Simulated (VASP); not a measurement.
Output of a VASP run:

### OUTCAR
```
 ion  position               nearest neighbor table
   1  0.000  0.000  0.000-   2 2.87   2 2.87   2 2.87   2 2.87   2 2.87   2 2.87
   2  0.500  0.500  0.500-   1 2.87   1 2.87   1 2.87   1 2.87   1 2.87   1 2.87
  LATTYP: Found a face centered cubic cell.
 ALAT       =     5.7301324586
 Subroutine PRICEL returns:
 Original cell was already a primitive cell.
 Subroutine GETGRP returns: Found 48 space group operations
The static configuration has the point symmetry O_h .
The dynamic configuration has the point symmetry O_h .
 Subroutine INISYM returns: Found 48 space group operations
 Subroutine IBZKPT returns following result:
 Found     20 irreducible k-points:

 Following reciprocal coordinates:
            Coordinates               Weight
  0.000000  0.000000  0.000000      1.000000
  0.142857  0.000000  0.000000      8.000000
  0.285714  0.000000  0.000000      8.000000
  0.428571  0.000000  0.000000      8.000000
  0.142857  0.142857  0.000000      6.000000
  0.285714  0.142857  0.000000     24.000000
  0.428571  0.142857  0.000000     24.000000
 -0.428571  0.142857  0.000000     24.000000
 -0.285714  0.142857  0.000000     24.000000
 -0.142857  0.142857  0.000000     12.000000
  0.285714  0.285714  0.000000      6.000000
  0.428571  0.285714  0.000000     24.000000
 -0.428571  0.285714  0.000000     24.000000
 -0.285714  0.285714  0.000000     12.000000
  0.428571  0.428571  0.000000      6.000000
 -0.428571  0.428571  0.000000     12.000000
  0.428571  0.285714  0.142857     24.000000
 -0.428571  0.285714  0.142857     48.000000
 -0.428571  0.428571  0.142857     24.000000
 -0.285714  0.428571  0.142857     24.000000
   k-points           NKPTS =     20   k-points in BZ     NKDIM =     20   number of bands    NBANDS=     14
   number of dos      NEDOS =    301   number of ions     NIONS =      2
   total plane-waves  NPLWV =  21952
   dimension x,y,z NGX =    28 NGY =   28 NGZ =   28
   dimension x,y,z NGXF=    56 NGYF=   56 NGZF=   56
   ions per type =               1   1
   PREC   = accura    normal or accurate (medium, high low for compatibility)
   ISTART =      0    job   : 0-new  1-cont  2-samecut
   ICHARG =      2    charge: 1-file 2-atom 10-const
   ISPIN  =      1    spin polarized calculation?
   LNONCOLLINEAR =      F non collinear calculations
   LSORBIT =      F    spin-orbit coupling
   INIWAV =      1    electr: 0-lowe 1-rand  2-diag
   ENCUT  =  400.0 eV  29.40 Ry    5.42 a.u.   6.61  6.61  6.61*2*pi/ulx,y,z
   NELM   =    100;   NELMIN=  2; NELMDL= -5     # of ELM steps
   EDIFF  = 0.1E-05   stopping-criterion for ELM
   LREAL  =      F    real-space projection
   NLSPLINE    = F    spline interpolate recip. space projectors
   LMAXMIX     =    4 max onsite mixed and CHGCAR
   VOSKOWN=      0    Vosko Wilk Nusair interpolation
   EDIFFG = -.1E-01   stopping-criterion for IOM
   NSW    =     60    number of steps for IOM
   NBLOCK =      1;   KBLOCK =     60    inner block; outer block
   IBRION =      2    ionic relax: 0-MD 1-quasi-New 2-CG
   NFREE  =      1    steps in history (QN), initial steepest desc. (CG)
   ISIF   =      3    stress and relaxation
   ISYM   =      2    0-nonsym 1-usesym 2-fastsym
   TEIN   =    0.0    initial temperature
   TEBEG  =    0.0;   TEEND  =   0.0 temperature during run
   SMASS  =  -3.00    Nose mass-parameter (am)
   PSTRESS=    0.0 pullay stress
   NELECT =      20.0000    total number of electrons
   EFERMI =   0.00;   METHOD = LEGACY
   ISMEAR =     0;   SIGMA  =   0.05  broadening in eV -4-tet -1-fermi 0-gaus
   IALGO  =     38    algorithm
   LDIAG  =      T    sub-space diagonalisation (order eigenvalues)
   IMIX   =      4    mixing-type and parameters
     AMIX     =   0.40;   BMIX     =  1.00
     AMIX_MAG =   1.60;   BMIX_MAG =  1.00
     AMIN     =   0.10
   GGA     = PS    functional components
   VOSKOWN =     0    Vosko Wilk Nusair interpolation
   LHFCALC =     F    Hartree Fock is set to
   LHFONE  =     F    Hartree Fock one center treatment
...
```

File OSZICAR:
```
       N       E                     dE             d eps       ncg     rms          rms(c)
DAV:   1     0.115628456061E+03    0.11563E+03   -0.88880E+03   566   0.154E+03
DAV:   2     0.631242720950E+00   -0.11500E+03   -0.11303E+03   602   0.348E+02
DAV:   3    -0.952141416334E+01   -0.10153E+02   -0.10110E+02   722   0.974E+01
DAV:   4    -0.976459086331E+01   -0.24318E+00   -0.24311E+00   632   0.165E+01
DAV:   5    -0.977296724390E+01   -0.83764E-02   -0.83763E-02   834   0.297E+00    0.628E+00
DAV:   6    -0.952353185144E+01    0.24944E+00   -0.71866E-01   806   0.634E+00    0.406E+00
DAV:   7    -0.952052992264E+01    0.30019E-02   -0.83005E-02   608   0.166E+00    0.173E+00
DAV:   8    -0.951984437886E+01    0.68554E-03   -0.76035E-03   620   0.873E-01    0.143E-01
DAV:   9    -0.951980695773E+01    0.37421E-04   -0.94930E-04   834   0.254E-01    0.776E-02
DAV:  10    -0.951984171476E+01   -0.34757E-04   -0.10094E-04   608   0.705E-02    0.191E-02
DAV:  11    -0.951984321518E+01   -0.15004E-05   -0.79872E-06   712   0.313E-02    0.795E-03
DAV:  12    -0.951984323776E+01   -0.22581E-07   -0.45955E-07   364   0.102E-02
   1 F= -.95198432E+01 E0= -.95198432E+01  d E =-.951984E+01
       N       E                     dE             d eps       ncg     rms          rms(c)
DAV:   1    -0.953068193618E+01   -0.10839E-01   -0.23701E-01   692   0.835E+00    0.621E-01
DAV:   2    -0.952210433127E+01    0.85776E-02   -0.15620E-02   686   0.208E+00    0.247E-01
DAV:   3    -0.952025965246E+01    0.18447E-02   -0.56860E-03   704   0.125E+00    0.537E-02
DAV:   4    -0.952016773985E+01    0.91913E-04   -0.23058E-04   692   0.144E-01    0.177E-02
DAV:   5    -0.952015484207E+01    0.12898E-04   -0.10541E-05   740   0.280E-02    0.951E-03
DAV:   6    -0.952015092273E+01    0.39193E-05   -0.27952E-06   532   0.242E-02    0.269E-03
DAV:   7    -0.952015069942E+01    0.22331E-06   -0.30756E-07   316   0.830E-03
   2 F= -.95201507E+01 E0= -.95201507E+01  d E =-.307462E-03
       N       E                     dE             d eps       ncg     rms          rms(c)
DAV:   1    -0.952064549991E+01   -0.49458E-03   -0.10379E-02   692   0.172E+00    0.131E-01
DAV:   2    -0.952026338573E+01    0.38211E-03   -0.69406E-04   686   0.442E-01    0.521E-02
DAV:   3    -0.952018274761E+01    0.80638E-04   -0.24944E-04   698   0.263E-01    0.114E-02
DAV:   4    -0.952018072118E+01    0.20264E-05   -0.10330E-05   716   0.304E-02    0.369E-03
DAV:   5    -0.952018072325E+01   -0.20714E-08   -0.30860E-07   298   0.540E-03
   3 F= -.95201807E+01 E0= -.95201807E+01  d E =-.337485E-03
```

### OUTCAR
```
------------------------ aborting loop because EDIFF is reached ----------------------------------------
  FORCE on cell =-STRESS in cart. coord.  units (eV):
  Direction    XX          YY          ZZ          XY          YZ          ZX
  --------------------------------------------------------------------------------------
  Total        0.0043744      0.0043744      0.0043744      0.0000000      0.0000000     -0.0000000
  in kB        0.1480827      0.1480827      0.1480827      0.0000000      0.0000000     -0.0000000
  external PRESSURE =       0.1480827 kB  Pullay stress =       0.0000000 kB
  volume of cell :       47.33
      direct lattice vectors                 reciprocal lattice vectors
     0.000000000  2.870979816  2.870979816    -0.174156571  0.174156571  0.174156571
     2.870979816 -0.000000000  2.870979816     0.174156571 -0.174156571  0.174156571
     2.870979816  2.870979816 -0.000000000     0.174156571  0.174156571 -0.174156571
  FREE ENERGIE OF THE ION-ELECTRON SYSTEM (eV)
  ---------------------------------------------------
  free  energy   TOTEN  =        -9.5201807232 eV

  energy  without entropy=       -9.5201807232  energy(sigma->0) =       -9.52018072

 reached required accuracy - stopping structural energy minimisation
```
(Selected blocks of OUTCAR.)

POSCAR:
```
SnS
1
    0.0000000000     2.8650662293     2.8650662293
    2.8650662293     0.0000000000     2.8650662293
    2.8650662293     2.8650662293     0.0000000000
Sn S
1 1
Direct
  0.0000000000   0.0000000000   0.0000000000
  0.5000000000   0.5000000000   0.5000000000
```

Problem. Reconstruct the remaining input files.

Solution. One answer among several that fit: the input of the run itself, PBEsol GGA, plane waves, VASP's PBE PAW potentials (set 64).

### KPOINTS
```
Automatic mesh
0
Gamma
7 7 7
0 0 0
```

**INCAR**
```
SYSTEM = SnS
PREC = Accurate
ENCUT = 400
EDIFF = 1E-6
NELM = 100
ALGO = Normal
LREAL = .FALSE.
LASPH = .TRUE.
ISMEAR = 0
SIGMA = 0.05
GGA = PS
LMAXMIX = 4
LWAVE = .FALSE.
LCHARG = .FALSE.
IBRION = 2
ISIF = 3
NSW = 60
EDIFFG = -0.01
```

POTCAR, in this order: Sn_d S (PBE.64 set). Program: vasp_std.

The structure was generated: SnS was put into the rock salt type (Fm-3m), which need not be its known phase. This run relaxes it. Symmetry was kept, so distortions that lower it aren't found. The start is the result of an earlier pass.
